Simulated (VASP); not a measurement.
VASP runs on MgSnF6 (space group R-3) share one base input (PBEsol GGA, plane waves, VASP's PBE PAW potentials (set 64)) and change the settings named in each case.

### INCAR
```
# general
SYSTEM  = MgSnF6
PREC    = Accurate
ENCUT   = 400   # plane-wave cut-off (eV)
LREAL   = F   # projection in real space or not
LASPH   = T   # aspherical one-centre terms

# electronic loop
EDIFF   = 1E-6   # SCF stop (eV)
NELM    = 100   # most electronic steps
ALGO    = Normal
LMAXMIX = 4   # l cut-off of mixed one-centre charges

# smearing
ISMEAR  = 0   # Gaussian
SIGMA   = 0.01

# functional
GGA     = PS

# ions
ISIF    = 2

# output
LWAVE   = F
LCHARG  = F
```

KPOINTS:
```
K-points
0
G
 5 5 5
0 0 0
```

File POSCAR:
```
MgSnF6
1
    2.5624380000     1.4794240000     4.5759320000
   -2.5624380000     1.4794240000     4.5759320000
    0.0000000000    -2.9588490000     4.5759320000
Mg Sn F
1 1 6
Direct
  0.5000000000   0.5000000000   0.5000000000
  0.0000000000   0.0000000000   0.0000000000
  0.7494000000   0.1321370000   0.3675500000
  0.2506000000   0.8678630000   0.6324500000
  0.3675500000   0.7494000000   0.1321370000
  0.6324500000   0.2506000000   0.8678630000
  0.1321370000   0.3675500000   0.7494000000
  0.8678630000   0.6324500000   0.2506000000
```

POTCAR, in this order: Mg Sn_d F (PBE.64 set). Program: vasp_std.

```csv
change,E (eV/atom),P (GPa),gap on the mesh (eV)
base run,-5.1230,-6.79,5.45
"GGA removed, POTCAR Mg Sn_d F (LDA.64 set)",-5.4934,-11.50,5.32
"GGA_COMPAT = .FALSE., LNONCOLLINEAR = .TRUE., LSORBIT = .TRUE., MAGMOM = 0.0 0.0 0.0 0.0 0.0 0.0 0.0 0.0 0.0 0.0 0.0 0.0 0.0 0.0 0.0 0.0 0.0 0.0 0.0 0.0 0.0 0.0 0.0 0.0, program vasp_ncl",-5.1275,-6.81,5.44
KPOINTS 2×2×2 Γ-centred mesh,-5.1233,-6.66,5.45
```
 Energies of different potentials or functionals have different zeros.

The structure comes from a computed database's MgSnF6 entry (R-3); how it stands against other phases isn't given here. The cell was not relaxed at this level.
